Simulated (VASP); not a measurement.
Calculation: PBE GGA, VASP's PBE PAW potentials (set 64) (plane waves; VASP).

VASP ran on this input.

INCAR:
```
SYSTEM = SnSe2
PREC = Accurate; ENCUT = 480; LREAL = .False.
LASPH = .True.
EDIFF = 1E-7; NELM = 100; ALGO = Normal
LMAXMIX = 4
ISMEAR = 0; SIGMA = 0.05
GGA = PE
ISIF = 2
LWAVE = .False.; LCHARG = .False.
```

### POSCAR
```
SnSe2
1
    1.9363174546    -3.3034934264     0.0000000000
    1.9363174546     3.3034934264     0.0000000000
    0.0000000000     0.0000000000     6.7920879591
Sn Se
1 2
Direct
  0.0000000000   0.0000000000   1.0000000000
  0.3333330000   0.6666670000   0.2313193975
  0.6666670000   0.3333330000   0.7686806025
```

File KPOINTS:
```
Automatic mesh
0
Gamma
6 6 4
0 0 0
```

POTCAR, in this order: Sn_d Se (PBE.64 set). Program: vasp_std.

The run wrote:

File OUTCAR:
```
 ion  position               nearest neighbor table
   1  0.000  0.000  0.000-   2 2.71   3 2.71   3 2.73   2 2.73   3 2.73   2 2.73
   2  0.333  0.667  0.231-   1 2.71   1 2.73   1 2.73
   3  0.667  0.333  0.769-   1 2.71   1 2.73   1 2.73
  LATTYP: Found a base centered orthorhombic cell.
 ALAT       =     3.8726349092
 B/A-ratio  =     1.7060701584
 C/A-ratio  =     1.7538673586
 Subroutine PRICEL returns:
 Original cell was already a primitive cell.
 Subroutine GETGRP returns: Found  4 space group operations
The static configuration has the point symmetry C_2h.
The dynamic configuration has the point symmetry C_2h.
 Subroutine INISYM returns: Found  4 space group operations
 Subroutine IBZKPT returns following result:
 Found     47 irreducible k-points:

 Following reciprocal coordinates:
            Coordinates               Weight
  0.000000  0.000000  0.000000      1.000000
  0.166667  0.000000  0.000000      4.000000
  0.333333  0.000000  0.000000      4.000000
  0.500000 -0.000000  0.000000      2.000000
  0.166667  0.166667  0.000000      2.000000
  0.333333  0.166667  0.000000      4.000000
...
```

File OSZICAR:
```
       N       E                     dE             d eps       ncg     rms          rms(c)
DAV:   1     0.192226828673E+03    0.19223E+03   -0.11901E+04  1598   0.158E+03
DAV:   2     0.100261520435E+02   -0.18220E+03   -0.17935E+03  1699   0.369E+02
DAV:   3    -0.113998220550E+02   -0.21426E+02   -0.20852E+02  2037   0.121E+02
DAV:   4    -0.121068262651E+02   -0.70700E+00   -0.70633E+00  1943   0.227E+01
DAV:   5    -0.121230380114E+02   -0.16212E-01   -0.16199E-01  2417   0.361E+00    0.487E+00
DAV:   6    -0.118634915846E+02    0.25955E+00   -0.62841E-01  2393   0.877E+00    0.316E+00
DAV:   7    -0.118455998247E+02    0.17892E-01   -0.16715E-01  2072   0.289E+00    0.968E-01
DAV:   8    -0.118453850352E+02    0.21479E-03   -0.13710E-02  2004   0.122E+00    0.270E-01
DAV:   9    -0.118459357004E+02   -0.55067E-03   -0.14741E-03  1804   0.330E-01    0.818E-02
DAV:  10    -0.118459524628E+02   -0.16762E-04   -0.12927E-04  2338   0.921E-02    0.325E-02
DAV:  11    -0.118459893860E+02   -0.36923E-04   -0.58196E-05  1718   0.477E-02    0.900E-03
DAV:  12    -0.118459897111E+02   -0.32516E-06   -0.26593E-06  2305   0.137E-02    0.671E-03
DAV:  13    -0.118459907624E+02   -0.10512E-05   -0.28023E-06  1703   0.952E-03    0.158E-03
DAV:  14    -0.118459908629E+02   -0.10050E-06   -0.14171E-07  1791   0.250E-03    0.503E-04
DAV:  15    -0.118459908769E+02   -0.14010E-07   -0.45159E-08  1295   0.158E-03
   1 F= -.11845991E+02 E0= -.11845991E+02  d E =-.629803E-18
```

**OUTCAR**
```
------------------------ aborting loop because EDIFF is reached ----------------------------------------
  FORCE on cell =-STRESS in cart. coord.  units (eV):
  Direction    XX          YY          ZZ          XY          YZ          ZX
  --------------------------------------------------------------------------------------
  Total        0.6698216      1.2276490      1.0268044      0.0000000     -0.0394823      0.0000000
  in kB       12.3505543     22.6360942     18.9328064      0.0000000     -0.7279981      0.0000000
  external PRESSURE =      17.9731516 kB  Pullay stress =       0.0000000 kB
  volume of cell :       86.89
      direct lattice vectors                 reciprocal lattice vectors
     1.936317455 -3.303493426  0.000000000     0.258222121 -0.151354925  0.000000000
     1.936317455  3.303493426  0.000000000     0.258222121  0.151354925  0.000000000
     0.000000000  0.000000000  6.792087959     0.000000000  0.000000000  0.147230131
 POSITION                                       TOTAL-FORCE (eV/Angst)
 -----------------------------------------------------------------------------------
      0.00000      0.00000      0.00000         0.000000      0.000000      0.000000
      1.93632      1.10117      1.57114         0.000000     -0.013249      0.305656
      1.93632     -1.10117      5.22095         0.000000      0.013249     -0.305656
 -----------------------------------------------------------------------------------
    total drift:                                0.000000     -0.000000      0.000000
  FREE ENERGIE OF THE ION-ELECTRON SYSTEM (eV)
  ---------------------------------------------------
  free  energy   TOTEN  =       -11.8459908769 eV

  energy  without entropy=      -11.8459908769  energy(sigma->0) =      -11.84599088
```
(Selected blocks of OUTCAR.)

Without a dispersion term in the relaxation, distances and binding between the weakly bound layers, chains or molecules are unreliable, and so is what depends on them.

The compound is SnSe2 in the 1T layered structure. This cell was strained or had an atom moved on purpose.
